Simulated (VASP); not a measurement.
# Tl2Ag (P1) in VASP: single point with r2SCAN

Aim: the single point of Tl2Ag with r2SCAN.

Everything below comes from runs of VASP 6.6.1. Logs are shortened: lines on timing, memory, paths and dates and some standing lists are left out, and cuts for length are marked.

## (1) The crystal as given

The typed cell holds 3 atoms: a = 3.894 Å, b = 3.753 Å, c = 6.871 Å, α = 73.46°, β = 105.49°, γ = 120.80°.

The cell was built by a generator and needn't be a form met in nature.

## (2) Single point, r2SCAN

POSCAR reads:

```
Tl2Ag
1.0
    3.8939050000      0.0148470000      0.0307010000
   -1.9340950000      3.2162440000      0.0122230000
   -1.8908970000      1.1208210000      6.5103760000
Ag Tl
1 2
Direct
    0.9864140000      0.0215030000      0.9647340000
    0.2165450000      0.6953210000      0.7692780000
    0.6634390000      0.2204850000      0.2714970000
```

INCAR.step1 reads:

```
SYSTEM = Tl2Ag
PREC = Accurate ; ENCUT = 520
ISMEAR = -5 ; SIGMA = 0.1
LREAL = .FALSE. ; LASPH = .TRUE.
NELM = 100 ; LMAXMIX = 4
GGA = PE ; ALGO = Normal
EDIFF = 1E-4 ; LWAVE = .TRUE.
LCHARG = .FALSE.
```

INCAR.step2 reads:

```
SYSTEM = Tl2Ag
PREC = Accurate ; ENCUT = 520
EDIFF = 1E-6 ; ISMEAR = -1
SIGMA = 0.1 ; LREAL = .FALSE.
LASPH = .TRUE. ; NELM = 100
ALGO = Normal ; ISIF = 2
LWAVE = .FALSE. ; LCHARG = .FALSE.
LMAXMIX = 4 ; METAGGA = R2SCAN
LMIXTAU = .TRUE. ; LORBIT = 11
ISTART = 1
```

KPOINTS reads:

```
Automatic mesh
0
Gamma
  5 6 3
  0 0.5 0.5
```

Potentials or basis: VASP PAW PBE potentials, release 64 (Ag, Tl_d).

Command:

```
$ cat potpaw_PBE.64/Ag/POTCAR potpaw_PBE.64/Tl_d/POTCAR > POTCAR
$ cp INCAR.step1 INCAR
$ mpirun -np 1 vasp_std > vasp.out
$ cp INCAR.step2 INCAR
$ mpirun -np 1 vasp_std > vasp.out
```

OUTCAR:

```text
SYSTEM = Tl2Ag
   PREC = Accurate
   ENCUT = 520
   EDIFF = 1E-6
   ISMEAR = -1
   LREAL = .FALSE.
   LASPH = .TRUE.
   NELM = 100
   ISIF = 2
   METAGGA = R2SCAN
   LORBIT = 11
   ISTART = 1

 ion  position               nearest neighbor table
   1  0.986  0.022  0.965-   2 2.32   2 2.61   2 2.70   3 2.80   3 3.00   3 3.14
   2  0.217  0.695  0.769-   1 2.32   1 2.61   1 2.70   3 3.80   3 3.82   3 3.89   3 4.00   3 4.03
                             3 4.10
   3  0.663  0.220  0.271-   1 2.80   1 3.00   1 3.14   2 3.80   2 3.82   2 3.89   2 4.00   2 4.03
                             2 4.10

  LATTYP: Found a triclinic cell.
 ALAT       =     3.7530119022
 B/A-ratio  =     1.0069882566
 C/A-ratio  =     1.8309142174
 COS(alpha) =     0.0075139011
 COS(beta)  =     0.2846832569
 COS(gamma) =     0.4654725321

  Lattice vectors:

 A1 = (   1.9340950000,  -3.2162440000,  -0.0122230000)
 A2 = (  -1.9598100000,  -3.2310910000,  -0.0429240000)
 A3 = (   1.8908970000,  -1.1208210000,  -6.5103760000)

Analysis of symmetry for initial positions (statically):
=====================================================================
 Subroutine PRICEL returns:
 Original cell was already a primitive cell.

 Routine SETGRP: Setting up the symmetry group for a
 triclinic supercell.

 Subroutine GETGRP returns: Found  1 space group operations
 (whereof  1 operations were pure point group operations)
 out of a pool of  2 trial point group operations.

The static configuration has the point symmetry C_1 .

Analysis of symmetry for dynamics (positions and initial velocities):
=====================================================================
 Subroutine PRICEL returns:
 Original cell was already a primitive cell.

 Routine SETGRP: Setting up the symmetry group for a
 triclinic supercell.

 Subroutine GETGRP returns: Found  1 space group operations
 (whereof  1 operations were pure point group operations)
 out of a pool of  2 trial point group operations.

The dynamic configuration has the point symmetry C_1 .

 Subroutine INISYM returns: Found  1 space group operations
 (whereof  1 operations are pure point group operations),
 and found     1 'primitive' translations

----------------------------------------------------------------------------------------

                                     Primitive cell

  volume of cell :      81.7877

  direct lattice vectors                    reciprocal lattice vectors
     3.893905000  0.014847000  0.030701000     0.255848376  0.153673090  0.047853288
    -1.934095000  3.216244000  0.012223000    -0.000761107  0.310668092 -0.053705423
    -1.890897000  1.120821000  6.510376000    -0.001205076 -0.001307945  0.153476128

  length of vectors
     3.894054331  3.753011902  6.871442850     0.302264367  0.315276887  0.153486432

  position of ions in fractional coordinates (direct lattice)
     0.986414000  0.021503000  0.964734000
     0.216545000  0.695321000  0.769278000
     0.663439000  0.220485000  0.271497000

  ion indices of the primitive-cell ions
   primitive index   ion index
                 1           1
                 2           2
                 3           3

----------------------------------------------------------------------------------------

 KPOINTS: Automatic mesh

Automatic generation of k-mesh.
 Grid dimensions read from file:
 generate k-points for:    5    6    3

 Generating k-lattice:

  Cartesian coordinates                     Fractional coordinates (reciprocal lattice)
     0.051169675  0.030734618  0.009570658     0.200000000 -0.000000000 -0.000000000
    -0.000126851  0.051778015 -0.008950904     0.000000000  0.166666667  0.000000000
    -0.000401692 -0.000435982  0.051158709     0.000000000  0.000000000  0.333333333

  Length of vectors
     0.060452873  0.052546148  0.051162144

  Shift w.r.t. Gamma in fractional coordinates (k-lattice)
     0.000000000  0.500000000  0.500000000

 Subroutine IBZKPT returns following result:
 ===========================================

 Found     45 irreducible k-points:

 Following reciprocal coordinates:
            Coordinates               Weight
  0.000000  0.083333  0.166667      2.000000
  0.200000  0.083333  0.166667      2.000000
  0.400000  0.083333  0.166667      2.000000
 -0.400000  0.083333  0.166667      2.000000
 -0.200000  0.083333  0.166667      2.000000
  0.000000  0.250000  0.166667      2.000000
[... 16 lines left out ...]
  0.400000 -0.250000  0.166667      2.000000
 -0.400000 -0.250000  0.166667      2.000000
 [... further k-points ...]
   k-points           NKPTS =     45   k-points in BZ     NKDIM =     45   number of bands    NBANDS=     22
   number of dos      NEDOS =    301   number of ions     NIONS =      3
   total plane-waves  NPLWV =  45360
   dimension x,y,z NGX =    30 NGY =   28 NGZ =   54
   dimension x,y,z NGXF=    60 NGYF=   56 NGZF=  108
   ions per type =               1   2
   NGX,Y,Z   is equivalent  to a cutoff of  12.81, 12.40, 13.06 a.u.
   NGXF,Y,Z  is equivalent  to a cutoff of  25.62, 24.81, 26.13 a.u.
 SYSTEM =  Tl2Ag
   PREC   = accura    normal or accurate (medium, high low for compatibility)
   ISTART =      1    job   : 0-new  1-cont  2-samecut
   ICHARG =      0    charge: 1-file 2-atom 10-const
   ISPIN  =      1    spin polarized calculation?
   LNONCOLLINEAR =      F non collinear calculations
   LSORBIT =      F    spin-orbit coupling
   LASPH  =      T    aspherical Exc in radial PAW
   ENCUT  =  520.0 eV  38.22 Ry    6.18 a.u.   7.24  6.98 12.78*2*pi/ulx,y,z
   NELM   =    100;   NELMIN=  2; NELMDL=  0     # of ELM steps
   EDIFF  = 0.1E-05   stopping-criterion for ELM
   LREAL  =      F    real-space projection
   EDIFFG = 0.1E-04   stopping-criterion for IOM
   NSW    =      0    number of steps for IOM
   IBRION =     -1    ionic relax: 0-MD 1-quasi-New 2-CG
   NFREE  =      0    steps in history (QN), initial steepest desc. (CG)
   ISIF   =      2    stress and relaxation
   ISYM   =      2    0-nonsym 1-usesym 2-fastsym
   POTIM  = 0.5000    time-step for ionic-motion
   TEBEG  =    0.0;   TEEND  =   0.0 temperature during run
   PSTRESS=    0.0 pullay stress
   NELECT =      37.0000    total number of electrons
   NUPDOWN=      -1.0000    fix difference up-down
   EMIN   =  10.00;   EMAX   =-10.00  energy-range for DOS
   EFERMI =   0.00;   METHOD = LEGACY
   ISMEAR =    -1;   SIGMA  =   0.10  broadening in eV -4-tet -1-fermi 0-gaus
   EFERMI_NEDOS =   21; number of points for ismear=-14 and -15
   IALGO  =     38    algorithm
   IMIX   =      4    mixing-type and parameters
     AMIX     =   0.40;   BMIX     =  1.00
     AMIX_MAG =   1.60;   BMIX_MAG =  1.00
  volume/ion in A,a.u.               =      27.26       183.98
  Fermi-wavevector in a.u.,A,eV,Ry     =   1.256742  2.374897 21.489037  1.579400
  Thomas-Fermi vector in A             =   2.390435
   LORBIT       =     11    0 simple, 1 ext, 2 COOP (PROOUT), +10 PAW based schemes
   METAGGA = R2SCAN    functional components
   LHFCALC =     F    Hartree Fock is set to
   AEXX    =    0.0000 exact exchange contribution
   IVDW    =     0    specifies the selected vdW correction
   LEPSILON=     F    determine dielectric tensor
   LRPA    =     F    only Hartree local field effects (RPA)
 non-spin polarized calculation
  energy-cutoff  :      520.00
  volume of cell :       81.79
 maximum number of plane-waves:      2218
 NGX is ok and might be reduce to    30
   NGX = 15   NGY = 13   NGZ = 25

 number of electron      36.9999999 magnetization

 Free energy of the ion-electron system (eV)
  ---------------------------------------------------
  ext. energy  EPLUGINS =         0.00000000
  ---------------------------------------------------
  free energy    TOTEN  =      -125.84697296 eV

  energy without entropy =     -125.80493553  energy(sigma->0) =     -125.82595425

 E-fermi :   6.0504     XC(G=0): -10.6142

 val. band max:        6.0319628336   @ k =   0.2000  -0.4167   0.1667
 cond. band min:       6.0615726776   @ k =   0.4000   0.2500   0.1667
 fundamental gap:      0.0296098440
 Fermi energy:         6.0503865816

 k-point     1 :       0.0000    0.0833    0.1667
  band No.  band energies     occupation
      1      -6.8025      2.00000
      2      -6.5472      2.00000
      3      -6.5076      2.00000
      4      -6.3892      2.00000
      5      -6.2888      2.00000
      6      -5.9579      2.00000
[... 14 lines left out ...]
     21      11.8497      0.00000
     22      12.2688      0.00000

 k-point     2 :       0.2000    0.0833    0.1667
  band No.  band energies     occupation
      1      -6.7801      2.00000
      2      -6.5757      2.00000
      3      -6.4114      2.00000
      4      -6.3397      2.00000
      5      -6.2503      2.00000
      6      -5.9740      2.00000
[... 14 lines left out ...]
     21      10.3299      0.00000
     22      10.7580      0.00000

 k-point     3 :       0.4000    0.0833    0.1667
  band No.  band energies     occupation
      1      -6.7573      2.00000
      2      -6.6107      2.00000
      3      -6.4104      2.00000
      4      -6.2507      2.00000
      5      -6.1613      2.00000
      6      -6.0122      2.00000
[... 14 lines left out ...]
     21       8.5335      0.00000
     22       9.0524      0.00000

 k-point     4 :      -0.4000    0.0833    0.1667
  band No.  band energies     occupation
      1      -6.7625      2.00000
      2      -6.5942      2.00000
      3      -6.4200      2.00000
      4      -6.3366      2.00000
      5      -6.1550      2.00000
      6      -5.9950      2.00000
[... 14 lines left out ...]
     21       8.8162      0.00000
     22      10.4007      0.00000

 k-point     5 :      -0.2000    0.0833    0.1667
  band No.  band energies     occupation
      1      -6.7893      2.00000
      2      -6.5599      2.00000
      3      -6.4912      2.00000
      4      -6.4056      2.00000
      5      -6.2279      2.00000
      6      -5.9611      2.00000
[... 14 lines left out ...]
     21      10.7642      0.00000
     22      11.6373      0.00000

 k-point     6 :       0.0000    0.2500    0.1667
  band No.  band energies     occupation
      1      -6.7898      2.00000
      2      -6.4288      2.00000
      3      -6.4111      2.00000
      4      -6.3517      2.00000
      5      -6.3380      2.00000
      6      -5.9352      2.00000
[... 14 lines left out ...]
     21       9.7282      0.00000
     22      11.8033      0.00000

 k-point     7 :       0.2000    0.2500    0.1667
  band No.  band energies     occupation
      1      -6.7682      2.00000
      2      -6.4592      2.00000
      3      -6.3670      2.00000
      4      -6.3100      2.00000
      5      -6.2647      2.00000
      6      -5.9544      2.00000
[... 324 lines left out ...]
      6      -5.9390      2.00000
[... 14 lines left out ...]
     21       6.9767      0.00019
     22       8.4914      0.00000

 k-point    21 :       0.0000   -0.2500    0.1667
  band No.  band energies     occupation
      1      -6.7901      2.00000
      2      -6.4222      2.00000
      3      -6.4061      2.00000
      4      -6.3571      2.00000
      5      -6.3350      2.00000
      6      -5.9332      2.00000
[... 14 lines left out ...]
     21       9.9186      0.00000
     22      10.3163      0.00000

 k-point    22 :       0.2000   -0.2500    0.1667
  band No.  band energies     occupation
      1      -6.7832      2.00000
      2      -6.5586      2.00000
      3      -6.4289      2.00000
      4      -6.3756      2.00000
      5      -6.2529      2.00000
      6      -5.9463      2.00000
[... 14 lines left out ...]
     21      10.0821      0.00000
     22      10.5694      0.00000

 k-point    23 :       0.4000   -0.2500    0.1667
  band No.  band energies     occupation
      1      -6.7616      2.00000
      2      -6.5340      2.00000
      3      -6.4470      2.00000
      4      -6.4091      2.00000
      5      -6.1503      2.00000
      6      -5.9455      2.00000
[... 14 lines left out ...]
     21       8.4865      0.00000
     22      10.1873      0.00000

 k-point    24 :      -0.4000   -0.2500    0.1667
  band No.  band energies     occupation
      1      -6.7505      2.00000
      2      -6.4738      2.00000
      3      -6.4048      2.00000
      4      -6.3466      2.00000
      5      -6.1876      2.00000
      6      -5.9493      2.00000
[... 14 lines left out ...]
     21       7.5889      0.00000
     22       9.0597      0.00000

 [... further k-points ...]

------------------------ aborting loop because EDIFF is reached ----------------------------------------

  FORCE on cell =-STRESS in cart. coord.  units (eV):
  Direction    XX          YY          ZZ          XY          YZ          ZX
  --------------------------------------------------------------------------------------
  -------------------------------------------------------------------------------------
  Total        3.6170901     10.1703762      4.8273331     -0.7417205     -4.0962381      0.5128455
  in kB       70.8568358    199.2321611     94.5648408    -14.5299023    -80.2430859     10.0463661
  external PRESSURE =     121.5512792 kB  Pullay stress =       0.0000000 kB

 VOLUME and BASIS-vectors are now :
 -----------------------------------------------------------------------------
  energy-cutoff  :      520.00
  volume of cell :       81.79
      direct lattice vectors                 reciprocal lattice vectors
     3.893905000  0.014847000  0.030701000     0.255848376  0.153673090  0.047853288
    -1.934095000  3.216244000  0.012223000    -0.000761107  0.310668092 -0.053705423
    -1.890897000  1.120821000  6.510376000    -0.001205076 -0.001307945  0.153476128

 POSITION                                       TOTAL-FORCE (eV/Angst)
 -----------------------------------------------------------------------------------
      1.97520      1.16510      6.31133        -0.543201     -3.368536      3.421265
     -1.95624      3.10176      5.02344         0.230809      3.321721     -4.203341
      1.64356      1.02328      1.79061         0.312392      0.046814      0.782075
 -----------------------------------------------------------------------------------
    total drift:                               -0.000061      0.000126     -0.000255

  FREE ENERGIE OF THE ION-ELECTRON SYSTEM (eV)
  ---------------------------------------------------
  free  energy   TOTEN  =      -125.8469729602 eV

  energy  without entropy=     -125.8049355331  energy(sigma->0) =     -125.82595425

 total charge

# of ion       s       p       d       tot
------------------------------------------
    1        0.596   0.344   9.219  10.158
    2        1.169   0.565   9.669  11.403
    3        1.185   0.385   9.626  11.196
--------------------------------------------------
tot          2.950   1.294  28.513  32.758
```

It took 4.1 min on 1 thread of Intel Xeon Platinum 8259CL at 2.50GHz (Skylake/Cascade Lake), shared host; peak memory 0.26 GiB.

Results:

```yaml
Free_energy: -125.8470 eV
Pressure: 12.2 GPa
Largest_force: 5.362 eV/Å
Band_gap_on_the_k_mesh: none (metal or under the smearing width)
Valence_electrons_inside_the_program's_atomic_spheres: Ag 10.16; Tl 11.40, 11.20
```

Forces on the atoms (eV/Å):
```
Ag  -0.543 -3.369  3.421
Tl   0.231  3.322 -4.203
Tl   0.312  0.047  0.782
```

Stress tensor (GPa, compression positive):
```
 7.09 -1.45  1.00
-1.45 19.92 -8.02
 1.00 -8.02  9.46
```

Levels at points of the mesh, in eV from the Fermi level:
| k point | band 17 | band 18 | band 19 | band 20 | band 21 | band 22 |
| --- | --- | --- | --- | --- | --- | --- |
| (0.00, 0.08, 0.17) | -5.29 | -2.18 | 5.08 | 5.57 | 5.80 | 6.22 |

Caveat: the k mesh is coarse (spacing up to 0.38 Å⁻¹), so the values aren't converged; the PAW data sets were made with another functional, which shifts forces and pressure a little; tetrahedron occupations give inexact forces and stress in metals.
